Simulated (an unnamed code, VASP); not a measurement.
Two plane-wave programs on TaSiO4

```
Ta Si O
1.0
     4.64178    0.00000    0.00000
     0.00000    4.64178    0.00000
     0.00000    0.00000    3.03560
Ta Si O
1 1 4
Direct
  0.00000 0.00000 0.50000
  0.50000 0.50000 0.00000
  0.63063 0.00000 0.50000
  0.36937 0.00000 0.50000
  0.00000 0.63063 0.50000
  0.00000 0.36937 0.50000
```

Alike in both runs: task relaxation of cell and atoms; functional PBE; k mesh 4 × 4 × 6; occupations gaussian, width 0.1 eV; no spin polarisation.

|  | VASP | unnamed code |
| --- | --- | --- |
| version | VASP 6.6.1 | unnamed code |
| potentials or method | VASP PAW PBE potentials, release 64 (Ta_pv, Si, O) | scalar-relativistic, plane waves, PAW |
| plane-wave cutoff (eV) | 600 | 420 |
| valence electrons in the cell | 39 | 41 |

VASP gave:

| Quantity | Value |
| --- | --- |
| gap on the k mesh at the Fermi level, each at its own relaxed structure (eV) | none |
| relaxed volume (Å³/atom) | 14.77 |
| relaxed cell length with the largest relative difference (Å) | 3.016 |
| energy change over the relaxation (meV/atom) | -1072 |

Task: Which values does the unnamed code return?

Result: gap on the k mesh at the Fermi level, each at its own relaxed structure (eV): none; relaxed volume (Å³/atom): 14.84; relaxed cell length with the largest relative difference (Å): 3.025; energy change over the relaxation (meV/atom): -1037.

A gap of «none» marks a metal or a gap that the smearing closes. The two sets of potentials don't hold the same shells in valence.

Caveats: the standard files for N, O and F lose accuracy on very short bonds; the volume moved by over 15 % (VASP); an odd number of electrons without spin polarisation forces a metal; a magnetic or distorted state may lie lower. The runs have no spin-orbit coupling, so splittings on Ta are missing.

Time and hardware:

- unnamed code: 60 s of wall time on 1 thread of an Arm Neoverse V2, started by `dft run input.yaml --threads 1 --pin off --max-ram 2560MiB --backend cpu --events-out ev --progress --plain --runs-dir out`.

Each time is that of a single run on a host shared with other jobs, which can slow it. The unnamed code's time covers its whole relaxation, of 19 steps. The unnamed code was a development build.
